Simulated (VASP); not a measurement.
These are PBEsol GGA, VASP's PBE PAW potentials (set 64) (plane waves; VASP) values and carry that method's errors.

A VASP calculation is set up with these files.

POSCAR:
```
Sn
1
    0.0000000000     3.2445000000     3.2445000000
    3.2445000000     0.0000000000     3.2445000000
    3.2445000000     3.2445000000     0.0000000000
Sn
2
Direct
  0.5000000000   0.5000000000   0.5000000000
  0.7500000000   0.7500000000   0.7500000000
```

**INCAR**
```
SYSTEM = Sn
EDIFF = 1E-6   ! SCF stop (eV)
NSW = 60   ! most ionic steps
IBRION = 2   ! conjugate gradients
ISIF = 3   ! ions, shape and volume
LASPH = .True.
EDIFFG = -0.01   ! ionic stop
GGA = PS
SIGMA = 0.05
ISMEAR = 0   ! Gaussian
PREC = Accurate
LWAVE = .False.
ENCUT = 480   ! plane-wave cut-off (eV)
ALGO = Normal
LREAL = .False.   ! projection in real space or not
LMAXMIX = 4
NELM = 100
LCHARG = .False.
```

**KPOINTS**
```
Automatic mesh
0
Gamma
6 6 6
0 0 0
```

POTCAR, in this order: Sn_d (PBE.64 set). Program: vasp_std.

Energy and stress use the plane-wave basis of the starting cell. Unless said otherwise, spin-orbit coupling is left out, though it shifts the bands of the heavy elements here.

Q: Estimate the energy per atom (σ→0), volume per atom, band gap (on the k-mesh).

A: 
```
Item                                                        Result
------------------------  ----------------------------------------
energy per atom (σ→0)                               -4.215 eV/atom
band gap (on the k-mesh)  none (metal, semimetal or under 0.01 eV)
volume per atom                                      34.99 Å³/atom
```

**OSZICAR**
```
...
DAV:   5    -0.843011688646E+01    0.64576E-06   -0.24928E-07   288   0.714E-03
   4 F= -.84301169E+01 E0= -.84298557E+01  d E =-.528181E-02
       N       E                     dE             d eps       ncg     rms          rms(c)
DAV:   1    -0.843021465538E+01   -0.97123E-04   -0.20126E-03   636   0.780E-01    0.509E-02
DAV:   2    -0.843013956306E+01    0.75092E-04   -0.13241E-04   722   0.201E-01    0.228E-02
DAV:   3    -0.843012309210E+01    0.16471E-04   -0.52154E-05   722   0.120E-01    0.331E-03
DAV:   4    -0.843012332023E+01   -0.22813E-06   -0.19487E-06   344   0.192E-02
   5 F= -.84301233E+01 E0= -.84298621E+01  d E =-.528824E-02
```

The compound is Sn in the diamond structure, grey tin, stable below 13 °C. This run relaxes it. Symmetry was kept, so distortions that lower it aren't found.
